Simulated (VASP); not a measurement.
Method: revPBE GGA, VASP's PBE PAW potentials (set 64) (plane waves; VASP).

A VASP calculation is set up with these files.

**KPOINTS**
```
k-points along high-symmetry lines
15
Line-mode
Reciprocal
  0.000000   0.000000   0.000000 ! GAMMA
  0.500000   0.000000   0.500000 ! X

  0.500000   0.000000   0.500000 ! X
  0.625000   0.250000   0.625000 ! U

  0.375000   0.375000   0.750000 ! K
  0.000000   0.000000   0.000000 ! GAMMA

  0.000000   0.000000   0.000000 ! GAMMA
  0.500000   0.500000   0.500000 ! L

  0.500000   0.500000   0.500000 ! L
  0.500000   0.250000   0.750000 ! W

  0.500000   0.250000   0.750000 ! W
  0.500000   0.000000   0.500000 ! X
```

INCAR:
```
SYSTEM  =  Mg2Sn
PREC  =  Accurate; ENCUT  =  520; LREAL  =  .FALSE.
LASPH  =  .TRUE.; ICHARG  =  11
EDIFF  =  1E-7; NELM  =  100; ALGO  =  Normal
LMAXMIX  =  4
ISMEAR  =  0; SIGMA  =  0.05
GGA  =  RE
LWAVE  =  .FALSE.; LCHARG  =  .FALSE.; LORBIT  =  11
```

### POSCAR
```
Mg2Sn
3.4297590
  0.0000000000   1.0000000765   1.0000000765
  1.0000000765   0.0000000000   1.0000000765
  1.0000000765   1.0000000765   0.0000000000
Mg Sn
2 1
Direct
  0.2500000000   0.2500000000   0.2500000000
  0.7500000000   0.7500000000   0.7500000000
  0.0000000000   0.0000000000   0.0000000000
```

POTCAR, in this order: Mg Sn_d (PBE.64 set). Program: vasp_std. Read from the step before: CHGCAR.

Output

File OSZICAR:
```
       N       E                     dE             d eps       ncg     rms          rms(c)
DAV:   1     0.872400114162E+02    0.87240E+02   -0.84302E+03  2340   0.141E+03
DAV:   2     0.796888851307E+00   -0.86443E+02   -0.84536E+02  2395   0.302E+02
DAV:   3    -0.542405643000E+01   -0.62209E+01   -0.60148E+01  3023   0.798E+01
DAV:   4    -0.558717888391E+01   -0.16312E+00   -0.16181E+00  2781   0.139E+01
DAV:   5    -0.559320610548E+01   -0.60272E-02   -0.60259E-02  3264   0.241E+00
DAV:   6    -0.559344646567E+01   -0.24036E-03   -0.24036E-03  3199   0.390E-01
DAV:   7    -0.559344917254E+01   -0.27069E-05   -0.27073E-05  3291   0.417E-02
DAV:   8    -0.559344923949E+01   -0.66950E-07   -0.66885E-07  2896   0.587E-03
   1 F= -.55934492E+01 E0= -.55907369E+01  d E =-.542458E-02
```

File OUTCAR:
```
 val. band max:        4.0187539287   @ k =   0.3929   0.0000   0.3929

 cond. band min:       4.0411216669   @ k =   0.5357   0.0714   0.5357



 k-point     1 :       0.0000    0.0000    0.0000
  band No.  band energies     occupation
      1     -16.9142      2.00000
      2     -16.9142      2.00000
      3     -16.9142      2.00000
      4     -16.8801      2.00000
      5     -16.8801      2.00000
      6      -4.8332      2.00000
      7       4.0619      0.40516
      8       4.0619      0.40515
      9       4.0619      0.40515
     10       5.3057      0.00000
     11       6.1468      0.00000
     12       6.1468      0.00000
     13       6.1468      0.00000

 k-point     2 :       0.0357    0.0000    0.0357
  band No.  band energies     occupation
      1     -16.9142      2.00000
      2     -16.9141      2.00000
      3     -16.9141      2.00000
      4     -16.8802      2.00000
      5     -16.8801      2.00000
      6      -4.8200      2.00000
      7       3.8976      1.99986
      8       3.9987      1.66032
      9       3.9987      1.66032
     10       5.4782      0.00000
     11       6.0635      0.00000
     12       6.2307      0.00000
     13       6.2307      0.00000

 k-point     3 :       0.0714    0.0000    0.0714
  band No.  band energies     occupation
      1     -16.9143      2.00000
      2     -16.9139      2.00000
      3     -16.9139      2.00000
      4     -16.8802      2.00000
      5     -16.8800      2.00000
      6      -4.7802      2.00000
      7       3.5458      2.00000
      8       3.8349      2.00000
      9       3.8349      2.00000
     10       5.8476      0.00000
     11       5.8589      0.00000
     12       6.4562      0.00000
     13       6.4562      0.00000

 k-point     4 :       0.1071    0.0000    0.1071
  band No.  band energies     occupation
      1     -16.9145      2.00000
      2     -16.9136      2.00000
      3     -16.9136      2.00000
      4     -16.8803      2.00000
...
```

The density is held fixed in this step, so its total energy and stress have no physical meaning. Unless said otherwise, spin-orbit coupling is left out, though it shifts the bands of the heavy elements here.

The compound is Mg2Sn in the antifluorite structure. It was relaxed first.
